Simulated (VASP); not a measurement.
# SOF₂: screened Coulomb integrals of an active space by constrained RPA, by functional

SOF₂, molecule in box, 4 atoms in the cell.

| Functional | Screened Coulomb integral, mean over all pairs of target states (eV) | Bare Coulomb integral, mean over all pairs (eV) | Screened exchange between different states, mean (eV) | Bare exchange between different states, mean (eV) | Time (s) |
|---|---|---|---|---|---|
| PBE | 8.68 | 10.69 | 0.56 | 0.93 | 131 |
| LDA | 8.72 | 10.75 | 0.58 | 0.96 | 121 |
| r2SCAN | 8.92 | 10.82 | 0.58 | 0.94 | 346 |
| PBE0 | 8.80 | 10.49 | 0.58 | 0.90 | 338 |

## Input of the first row

INCAR.step1:
```
ENCUT = 490
PREC = Accurate
ISMEAR = -1
SIGMA = 0.02
LASPH = True
EDIFF = 1E-7
GGA = PE
ALGO = Normal
NELM = 150
LWAVE = True
LCHARG = False
```

INCAR.step2, as INCAR.step1 but for:
```
- NELM = 150
+ NELM = 40
+ NELMIN = 12
+ NBANDS = 397
+ LOPTICS = True
```

INCAR.step3:
```
ENCUT = 490
PREC = Accurate
ISMEAR = -1
SIGMA = 0.02
LASPH = True
GGA = PE
ALGO = CRPA
NBANDS = 400
ENCUTGW = 80
PRECFOCK = Fast
LOCALIZED_BASIS = BLOCH
LWAVE = False
LCHARG = False
NCRPA_BANDS = 13 14
NTARGET_STATES = 13 14
```

KPOINTS:
```
k-points
0
Gamma
  1 1 1
```

POSCAR:
```
SOF2
1.0
   11.0600000000      0.0000000000      0.0000000000
    0.0000000000     10.2500000000      0.0000000000
    0.0000000000      0.0000000000     11.2800000000
O S F
1 1 2
Direct
    0.5929837300      0.4889561000      0.3988962800
    0.4950000000      0.4408780500      0.4673448600
    0.4070162700      0.5609170800      0.4891622300
    0.5397197200      0.4390829200      0.6011037200
```

Commands (each step's output is kept before the next begins):
```
cat potpaw_PBE.64/O_GW/POTCAR potpaw_PBE.64/S_GW/POTCAR potpaw_PBE.64/F_GW/POTCAR > POTCAR
cp INCAR.step1 INCAR
mpirun -np 8 vasp_std > vasp.out
cp INCAR.step2 INCAR
mpirun -np 8 vasp_std > vasp.out
cp INCAR.step3 INCAR
mpirun -np 8 vasp_std > vasp.out
```

Changes of the last row against the first:
```
(all steps)
+ LHFCALC = True
+ AEXX = 0.25
```

VASP 6.6.1 took 131 s on 8 cores (Intel Xeon Platinum 8488C (Sapphire Rapids)), a shared host.
